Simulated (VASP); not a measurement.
Input:

```xyz
3
Lattice="0.0000 2.7584 2.7584 2.7584 0.0000 2.7584 2.7584 2.7584 0.0000" Properties=species:S:1:pos:R:3 pbc="T T T"
Ca     2.7584     2.7584     0.0000
F      1.4042     1.3792     1.3792
F      4.1376     4.1376     4.1376
```

Computed with PBE GGA, VASP's PBE PAW potentials (set 64) (plane waves; VASP 6.6.1). Run with 600 eV cut-off, 8×8×8 Γ-centred mesh, Gaussian smearing of 0.050 eV, potentials Ca_sv F.

Problem. Which forces act on the atoms, in eV/Å?

Solution. 
| atom | Fx | Fy | Fz |
|---|---|---|---|
| Ca1 | 0.049 | 0.000 | 0.000 |
| F2 | -0.107 | 0.000 | 0.000 |
| F3 | 0.058 | 0.000 | 0.000 |

Problem. Give the stress tensor in GPa (positive for a compressed cell).

Solution. 
```
-0.13   0.00   0.00
 0.00  -0.14  -0.20
 0.00  -0.20  -0.14
```
The pressure is its mean diagonal, -0.13 GPa.

The compound is CaF2 in the fluorite structure. This cell was strained or had an atom moved on purpose.
